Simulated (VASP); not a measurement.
Crystal: BaSr.

```
Ba Sr
1.0
     0.00000    3.27550    3.27550
     3.27550    0.00000    3.27550
     3.27550    3.27550    0.00000
Ba Sr
1 1
Direct
  0.50000 0.50000 0.50000
  0.00000 0.00000 0.00000
```

The cell was built by a generator and needn't be a form met in nature.

```yaml
Program: VASP 6.6.1
Task: relaxation of cell and atoms
Functional: PBE
Potentials_or_basis: VASP PAW PBE potentials, release 64 (Ba_sv, Sr_sv)
Cutoff: 600 eV
k_mesh: 7 × 7 × 7
Occupations: methfessel-paxton, width 0.2 eV
Spin: no spin polarisation
```

At the start: pressure 10.8 GPa; volume 35.14 Å³/atom.

Task: How do energy, volume and symmetry change on relaxing?

Result: Over 5 steps the energy falls by 582.0 meV/atom and the volume is 59.88 Å³/atom (+70.4 %); space group Fm-3m (No. 225, to 0.05 Å).

The path:
```csv
step,energy change (eV),largest force (eV/Å),pressure (GPa),volume (Å³)
1,0.0000,0.0000,10.76,70.29
2,-1.0087,0.0000,2.62,97.13
3,-1.1536,0.0000,0.52,113.06
4,-1.1634,0.0000,0.11,118.17
5,-1.1640,0.0000,0.01,119.76
```

Final structure:
```
CELL_PARAMETERS angstrom
0.00000 3.91231 3.91231
3.91231 0.00000 3.91231
3.91231 3.91231 0.00000
ATOMIC_POSITIONS crystal
Ba 0.50000 0.50000 0.50000
Sr 0.00000 0.00000 0.00000
```

Caveat: the volume moved by over 15 % at a fixed basis, so the end points are rough.

Time and hardware: the PBE cell relaxation behind this (2 atoms in its input) took 85 s of wall time on one MPI rank of Intel Xeon 6975P-C (Granite Rapids). Launch command: `mpirun -np 1 vasp_std > vasp.out`. The host was shared with other jobs.
